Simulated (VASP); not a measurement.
## Si: single point with PBEsol

The system is Si.

```
Si
1.0
     3.68429    0.00000    0.00000
    -1.84214    3.19068    0.00000
     0.00000    0.00000    4.20019
Si
4
Cartesian
  0.0000 0.0000 1.0500
  0.0000 0.0000 3.1501
  0.0000 2.1271 1.0500
  1.8421 1.0636 3.1501
```

```json
{
 "Program": "VASP 6.6.1",
 "Task": "single point",
 "Functional": "PBEsol",
 "Potentials or basis": "VASP PAW PBE potentials, release 64 (Si)",
 "Cutoff": "520 eV",
 "k mesh": "12 × 12 × 4",
 "Occupations": "fermi-dirac, width 0.05 eV",
 "Spin": "no spin polarisation"
}
```

The pressure is 69.3 GPa. The band gap on the k mesh is zero (band 8 reaches 14.17 eV, above the bottom of band 9 at 9.72 eV).

Levels at points of the mesh, in eV from the Fermi level:
```
           k point  band 5  band 6  band 7  band 8  band 9  band 10  band 11  band 12
(0.00, 0.00, 0.00)   -4.21   -2.29   -2.29   -1.64    2.05     3.04     3.04     3.22
(0.50, 0.00, 0.00)   -5.98   -5.12   -3.31   -2.30   -0.46     2.49     2.58     4.64
(0.00, 0.00, 0.50)   -2.75   -2.75   -0.87   -0.87    0.80     0.80     0.80     0.80
(0.50, 0.00, 0.50)   -4.57   -4.57   -2.29   -2.29    2.84     2.84     5.87     5.87
```

Wall time 73 s on 1 thread of Intel(R) Xeon(R) Platinum 8259CL CPU @ 2.50GHz (Skylake/Cascade Lake), on a shared host, peak memory 0.17 GiB.

Caveat: the k points lie up to 0.37 Å⁻¹ apart; the PAW data sets were made with another functional, which shifts forces and pressure a little.
